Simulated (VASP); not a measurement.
# CaHBr (P4_2/mmc) in VASP: a series of runs

The runs below take CaHBr through single point, relaxation of cell and atoms, with PBE.

Program: VASP 6.6.1. These are calculated values, not measurements. Logs are shortened: lines on timing, memory, paths and dates and some standing lists are left out, and cuts for length are marked.

### 1 The cell of the first run

It takes space group P4_2/mmc (No. 131, tetragonal). Conventional cell: a = 4.603 Å, b = 4.603 Å, c = 6.855 Å, α = 90.00°, β = 90.00°, γ = 90.00°. Ca (site symmetry mmm) has 4 H at 2.87 Å and 4 Br at 2.87 Å within 3.8 Å. H (site symmetry -4m2) has 4 Ca at 2.87 Å and 4 Br at 3.25 Å and 2 H at 3.43 Å within 3.8 Å. Within 3.8 Å of Br (site symmetry -4m2) lie 4 Ca at 2.87 Å and 4 H at 3.25 Å and 2 Br at 3.43 Å.

### 2 Single point, PBE

Contents of INCAR:

```
SYSTEM = CaHBr
ALGO = Normal
EDIFF = 1E-6
ENCUT = 520
GGA = PE
ISIF = 2
ISMEAR = 0
LASPH = .True.
LCHARG = .False.
LREAL = .False.
LWAVE = .False.
NBANDS = 27
NELM = 100
PREC = Accurate
SIGMA = 0.02
```

Contents of KPOINTS:

```
k-points
0
Gamma
  6 6 4
  0 0 0
```

Contents of POSCAR:

```
CaHBr
1.0
    4.6028802779      0.0000000000      0.0000000000
    0.0000000000      4.6028802779      0.0000000000
    0.0000000000      0.0000000000      6.8545777356
Ca H Br
2 2 2
Direct
    0.0000000000      0.5000000000      0.0000000000
    0.5000000000      0.0000000000      0.5000000000
    0.5000000000      0.5000000000      0.2500000000
    0.5000000000      0.5000000000      0.7500000000
    0.0000000000      0.0000000000      0.7500000000
    0.0000000000      0.0000000000      0.2500000000
```

Potentials or basis: VASP PAW PBE potentials, release 64 (Ca_sv, H, Br).

The run is started by

```console
$ cat potpaw_PBE.64/Ca_sv/POTCAR potpaw_PBE.64/H/POTCAR potpaw_PBE.64/Br/POTCAR > POTCAR
$ mpirun -np 1 vasp_std > vasp.out
```

OUTCAR:

```text
SYSTEM = CaHBr
   EDIFF = 1E-6
   ENCUT = 520
   GGA = PE
   ISIF = 2
   ISMEAR = 0
   LASPH = .True.
   LREAL = .False.
   NELM = 100
   PREC = Accurate

 ion  position               nearest neighbor table
   1  0.000  0.500  0.000-   5 2.87   6 2.87   5 2.87   6 2.87
   2  0.500  0.000  0.500-   5 2.87   6 2.87   5 2.87   6 2.87
   3  0.500  0.500  0.250-
   4  0.500  0.500  0.750-
   5  0.000  0.000  0.750-   1 2.87   2 2.87   1 2.87   2 2.87
   6  0.000  0.000  0.250-   1 2.87   2 2.87   1 2.87   2 2.87

  LATTYP: Found a simple tetragonal cell.
 ALAT       =     4.6028802779
 C/A-ratio  =     1.4891931403

  Lattice vectors:

 A1 = (   4.6028802779,   0.0000000000,   0.0000000000)
 A2 = (   0.0000000000,   4.6028802779,   0.0000000000)
 A3 = (   0.0000000000,   0.0000000000,   6.8545777356)

Analysis of symmetry for initial positions (statically):
=====================================================================
 Subroutine PRICEL returns:
 Original cell was already a primitive cell.

 Routine SETGRP: Setting up the symmetry group for a
 simple tetragonal supercell.

 Subroutine GETGRP returns: Found 16 space group operations
 (whereof  8 operations were pure point group operations)
 out of a pool of 16 trial point group operations.

The static configuration has the point symmetry D_2h.
 The point group associated with its full space group is D_4h.

Analysis of symmetry for dynamics (positions and initial velocities):
=====================================================================
 Subroutine PRICEL returns:
 Original cell was already a primitive cell.

 Routine SETGRP: Setting up the symmetry group for a
 simple tetragonal supercell.

 Subroutine GETGRP returns: Found 16 space group operations
 (whereof  8 operations were pure point group operations)
 out of a pool of 16 trial point group operations.

The dynamic configuration has the point symmetry D_2h.
 The point group associated with its full space group is D_4h.

 Subroutine INISYM returns: Found 16 space group operations
 (whereof  8 operations are pure point group operations),
 and found     1 'primitive' translations

----------------------------------------------------------------------------------------

                                     Primitive cell

  volume of cell :     145.2246

  direct lattice vectors                    reciprocal lattice vectors
     4.602880278  0.000000000  0.000000000     0.217255271  0.000000000  0.000000000
     0.000000000  4.602880278  0.000000000     0.000000000  0.217255271  0.000000000
     0.000000000  0.000000000  6.854577736     0.000000000  0.000000000  0.145887907

  length of vectors
     4.602880278  4.602880278  6.854577736     0.217255271  0.217255271  0.145887907

  position of ions in fractional coordinates (direct lattice)
     0.000000000  0.500000000  0.000000000
     0.500000000  0.000000000  0.500000000
     0.500000000  0.500000000  0.250000000
     0.500000000  0.500000000  0.750000000
     0.000000000  0.000000000  0.750000000
     0.000000000  0.000000000  0.250000000

  ion indices of the primitive-cell ions
   primitive index   ion index
                 1           1
                 2           2
                 3           3
                 4           4
                 5           5
                 6           6

----------------------------------------------------------------------------------------

 KPOINTS: k-points

Automatic generation of k-mesh.
 Grid dimensions read from file:
 generate k-points for:    6    6    4

 Generating k-lattice:

  Cartesian coordinates                     Fractional coordinates (reciprocal lattice)
     0.036209212  0.000000000  0.000000000     0.166666667  0.000000000  0.000000000
     0.000000000  0.036209212  0.000000000     0.000000000  0.166666667  0.000000000
     0.000000000  0.000000000  0.036471977     0.000000000  0.000000000  0.250000000

  Length of vectors
     0.036209212  0.036209212  0.036471977

  Shift w.r.t. Gamma in fractional coordinates (k-lattice)
     0.000000000  0.000000000  0.000000000

 Subroutine IBZKPT returns following result:
 ===========================================

 Found     30 irreducible k-points:

 Following reciprocal coordinates:
            Coordinates               Weight
  0.000000  0.000000  0.000000      1.000000
  0.166667  0.000000  0.000000      4.000000
  0.333333  0.000000  0.000000      4.000000
  0.500000  0.000000  0.000000      2.000000
  0.166667  0.166667  0.000000      4.000000
  0.333333  0.166667  0.000000      8.000000
[... 16 lines left out ...]
  0.333333  0.000000  0.500000      4.000000
  0.500000  0.000000  0.500000      2.000000
 [... further k-points ...]
   k-points           NKPTS =     30   k-points in BZ     NKDIM =     30   number of bands    NBANDS=     27
   number of dos      NEDOS =    301   number of ions     NIONS =      6
   total plane-waves  NPLWV =  69984
   dimension x,y,z NGX =    36 NGY =   36 NGZ =   54
   dimension x,y,z NGXF=    72 NGYF=   72 NGZF=  108
   ions per type =               2   2   2
   NGX,Y,Z   is equivalent  to a cutoff of  13.00, 13.00, 13.10 a.u.
   NGXF,Y,Z  is equivalent  to a cutoff of  26.00, 26.00, 26.19 a.u.
 SYSTEM =  CaHBr
   PREC   = accura    normal or accurate (medium, high low for compatibility)
   ISTART =      0    job   : 0-new  1-cont  2-samecut
   ICHARG =      2    charge: 1-file 2-atom 10-const
   ISPIN  =      1    spin polarized calculation?
   LNONCOLLINEAR =      F non collinear calculations
   LSORBIT =      F    spin-orbit coupling
   LASPH  =      T    aspherical Exc in radial PAW
   ENCUT  =  520.0 eV  38.22 Ry    6.18 a.u.   8.56  8.56 12.74*2*pi/ulx,y,z
   NELM   =    100;   NELMIN=  2; NELMDL= -5     # of ELM steps
   EDIFF  = 0.1E-05   stopping-criterion for ELM
   LREAL  =      F    real-space projection
   EDIFFG = 0.1E-04   stopping-criterion for IOM
   NSW    =      0    number of steps for IOM
   IBRION =     -1    ionic relax: 0-MD 1-quasi-New 2-CG
   NFREE  =      0    steps in history (QN), initial steepest desc. (CG)
   ISIF   =      2    stress and relaxation
   ISYM   =      2    0-nonsym 1-usesym 2-fastsym
   POTIM  = 0.5000    time-step for ionic-motion
   TEBEG  =    0.0;   TEEND  =   0.0 temperature during run
   PSTRESS=    0.0 pullay stress
   NELECT =      36.0000    total number of electrons
   NUPDOWN=      -1.0000    fix difference up-down
   EMIN   =  10.00;   EMAX   =-10.00  energy-range for DOS
   EFERMI =   0.00;   METHOD = LEGACY
   ISMEAR =     0;   SIGMA  =   0.02  broadening in eV -4-tet -1-fermi 0-gaus
   EFERMI_NEDOS =   21; number of points for ismear=-14 and -15
   IALGO  =     38    algorithm
   IMIX   =      4    mixing-type and parameters
     AMIX     =   0.40;   BMIX     =  1.00
     AMIX_MAG =   1.60;   BMIX_MAG =  1.00
  volume/ion in A,a.u.               =      24.20       163.34
  Fermi-wavevector in a.u.,A,eV,Ry     =   1.028401  1.943395 14.389627  1.057608
  Thomas-Fermi vector in A             =   2.162395
   LORBIT       =      0    0 simple, 1 ext, 2 COOP (PROOUT), +10 PAW based schemes
   GGA     = PE    functional components
   LHFCALC =     F    Hartree Fock is set to
   AEXX    =    0.0000 exact exchange contribution
   IVDW    =     0    specifies the selected vdW correction
   LEPSILON=     F    determine dielectric tensor
   LRPA    =     F    only Hartree local field effects (RPA)
 non-spin polarized calculation
 Gauss-broadening in eV      SIGMA  =   0.02
  energy-cutoff  :      520.00
  volume of cell :      145.22
 maximum number of plane-waves:      3926
 NGX is ok and might be reduce to    36
   NGX = 17   NGY = 17   NGZ = 25

 number of electron      36.0000005 magnetization

 Free energy of the ion-electron system (eV)
  ---------------------------------------------------
  ext. energy  EPLUGINS =         0.00000000
  ---------------------------------------------------
  free energy    TOTEN  =       -19.94570416 eV

  energy without entropy =      -19.94570416  energy(sigma->0) =      -19.94570416

 E-fermi :   1.5761     XC(G=0):  -7.9574

 val. band max:        1.4389036944   @ k =   0.5000   0.0000   0.0000
 cond. band min:       3.5952555059   @ k =   0.0000   0.0000   0.0000
 fundamental gap:      2.1563518115
 Fermi energy:         1.5760941406

 k-point     1 :       0.0000    0.0000    0.0000
  band No.  band energies     occupation
      1     -39.7464      2.00000
      2     -39.7445      2.00000
      3     -20.7906      2.00000
      4     -20.7906      2.00000
      5     -20.7809      2.00000
      6     -20.7256      2.00000
[... 19 lines left out ...]
     26       5.7346      0.00000
     27       6.7051      0.00000

 k-point     2 :       0.1667    0.0000    0.0000
  band No.  band energies     occupation
      1     -39.7461      2.00000
      2     -39.7445      2.00000
      3     -20.8036      2.00000
      4     -20.7904      2.00000
      5     -20.7751      2.00000
      6     -20.7271      2.00000
[... 19 lines left out ...]
     26       5.8044      0.00000
     27       6.4028      0.00000

 k-point     3 :       0.3333    0.0000    0.0000
  band No.  band energies     occupation
      1     -39.7455      2.00000
      2     -39.7445      2.00000
      3     -20.8294      2.00000
      4     -20.7899      2.00000
      5     -20.7617      2.00000
      6     -20.7319      2.00000
[... 594 lines left out ...]
      1     -39.7452      2.00000
      2     -39.7448      2.00000
      3     -20.8374      2.00000
      4     -20.7898      2.00000
      5     -20.7439      2.00000
      6     -20.7428      2.00000
[... 19 lines left out ...]
     26       5.9363      0.00000
     27       5.9780      0.00000

 k-point    24 :       0.5000    0.0000    0.5000
  band No.  band energies     occupation
      1     -39.7451      2.00000
      2     -39.7446      2.00000
      3     -20.8512      2.00000
      4     -20.7896      2.00000
      5     -20.7423      2.00000
      6     -20.7395      2.00000
[... 19 lines left out ...]
     26       5.6446      0.00000
     27       6.0295      0.00000

 [... further k-points ...]

------------------------ aborting loop because EDIFF is reached ----------------------------------------

  FORCE on cell =-STRESS in cart. coord.  units (eV):
  Direction    XX          YY          ZZ          XY          YZ          ZX
  --------------------------------------------------------------------------------------
  -------------------------------------------------------------------------------------
  Total        0.0828509      0.0828509      0.0569027      0.0000000      0.0000000      0.0000000
  in kB        0.9140455      0.9140455      0.6277742      0.0000000      0.0000000      0.0000000
  external PRESSURE =       0.8186217 kB  Pullay stress =       0.0000000 kB

 VOLUME and BASIS-vectors are now :
 -----------------------------------------------------------------------------
  energy-cutoff  :      520.00
  volume of cell :      145.22
      direct lattice vectors                 reciprocal lattice vectors
     4.602880278  0.000000000  0.000000000     0.217255271  0.000000000  0.000000000
     0.000000000  4.602880278  0.000000000     0.000000000  0.217255271  0.000000000
     0.000000000  0.000000000  6.854577736     0.000000000  0.000000000  0.145887907

 POSITION                                       TOTAL-FORCE (eV/Angst)
 -----------------------------------------------------------------------------------
      0.00000      2.30144      0.00000         0.000000     -0.000000     -0.000000
      2.30144      0.00000      3.42729         0.000000     -0.000000     -0.000000
      2.30144      2.30144      1.71364         0.000000      0.000000      0.000000
      2.30144      2.30144      5.14093         0.000000      0.000000      0.000000
      0.00000      0.00000      5.14093        -0.000000     -0.000000     -0.000000
      0.00000      0.00000      1.71364        -0.000000     -0.000000     -0.000000
 -----------------------------------------------------------------------------------
    total drift:                                0.000000      0.000000      0.000000

  FREE ENERGIE OF THE ION-ELECTRON SYSTEM (eV)
  ---------------------------------------------------
  free  energy   TOTEN  =       -19.9457041588 eV

  energy  without entropy=      -19.9457041588  energy(sigma->0) =      -19.94570416
```

It took 59 s on 1 thread of Intel Xeon 6975P-C (Granite Rapids), shared host; peak memory 0.31 GiB.

What came out:

```
Free energy            : -19.9457 eV
Pressure               : 0.1 GPa
Band gap on the k mesh : 2.16 eV (least direct gap 2.60 eV)
```

A k mesh can miss the band edges.

### 3 Relaxation of cell and atoms, PBE

This run uses another cell than the first one, of 24.56 Å³/atom.

Contents of INCAR:

```
  ALGO = Normal
  EDIFF = 1E-6
  EDIFFG = -0.01
  ENCUT = 600
  GGA = PE
  IBRION = 2
  ISIF = 3
  ISMEAR = 0
  LASPH = T
  LCHARG = F
  LREAL = F
  LWAVE = F
  NELM = 100
  NSW = 100
  PREC = Accurate
  SIGMA = 0.02
```

Contents of KPOINTS:

```
k-points
0
Gamma
  6 6 4
```

Changes to POSCAR since step 2:

```diff
@@ -2,5 +2,5 @@
 1.0
-    4.6028802779      0.0000000000      0.0000000000
-    0.0000000000      4.6028802779      0.0000000000
-    0.0000000000      0.0000000000      6.8545777356
+    4.7054698000      0.0000000000      0.0000000000
+    0.0000000000      4.7054698000      0.0000000000
+    0.0000000000      0.0000000000      6.6545392000
 Ca H Br
```

Potentials or basis: VASP PAW PBE potentials, release 64 (Ca_sv, H, Br).

The run is started by

```console
$ cat potpaw_PBE.64/Ca_sv/POTCAR potpaw_PBE.64/H/POTCAR potpaw_PBE.64/Br/POTCAR > POTCAR
$ mpirun -np 1 vasp_std > vasp.out
```

Run time: 3.3 min. Hardware: 1 thread of Intel Xeon 6975P-C (Granite Rapids), shared host; peak memory 0.37 GiB.

It converged, with:

| Item | Value |
| --- | --- |
| Free energy | -19.9465 eV |
| Relaxed volume | 24.31 Å³/atom |
| Relaxed cell | a = 4.611 Å, b = 4.611 Å, c = 6.859 Å, α = 90.00°, β = 90.00°, γ = 90.00° |
| Space group after relaxing (to 0.1 Å) | P4_2/mmc (No. 131) |
| Energy gained by relaxing | 7.8 meV/atom |
| Ionic steps | 5 |
| Pressure after relaxing | 0.0 GPa |
| Band gap on the k mesh | 2.16 eV (least direct gap 2.60 eV) |

Step by step:
```
step  energy change (eV)  largest force (eV/Å)  pressure (GPa)  volume (Å³)
   1              0.0000                0.0000           -0.08       147.34
   2             -0.0317                0.0000           -0.15       147.05
   3             -0.0460                0.0000           -0.19       146.63
   4             -0.0460                0.0000           -0.19       146.61
   5             -0.0466                0.0000           -0.03       145.85
```

Final structure:
```
CELL_PARAMETERS angstrom
4.61126 0.00000 0.00000
0.00000 4.61126 0.00000
0.00000 0.00000 6.85920
ATOMIC_POSITIONS crystal
Ca 0.00000 0.50000 0.00000
Ca 0.50000 0.00000 0.50000
H 0.50000 0.50000 0.25000
H 0.50000 0.50000 0.75000
Br 0.00000 0.00000 0.75000
Br 0.00000 0.00000 0.25000
```

Levels at points of the mesh, in eV from the valence-band top:
```csv
k point,band 14,band 15,band 16,band 17,band 18,band 19,band 20,band 21,band 22
"(0.00, 0.00, 0.00)",-3.63,-3.63,-2.33,-2.12,-0.72,2.16,2.99,3.58,3.70
"(0.50, 0.00, 0.00)",-3.63,-3.60,-2.32,-0.98,0.00,2.60,2.62,3.21,3.54
"(0.50, 0.50, 0.00)",-3.54,-3.54,-2.51,-1.67,-1.18,2.59,2.59,4.10,4.10
"(0.00, 0.00, 0.50)",-3.88,-3.43,-3.43,-1.68,-1.68,3.12,3.12,3.86,3.86
"(0.50, 0.00, 0.50)",-3.88,-3.74,-3.32,-0.80,-0.30,2.85,3.03,3.24,3.48
"(0.50, 0.50, 0.50)",-3.98,-3.83,-3.83,-1.44,-1.44,3.36,3.36,3.60,3.60
```

[end of part 1 of 2]
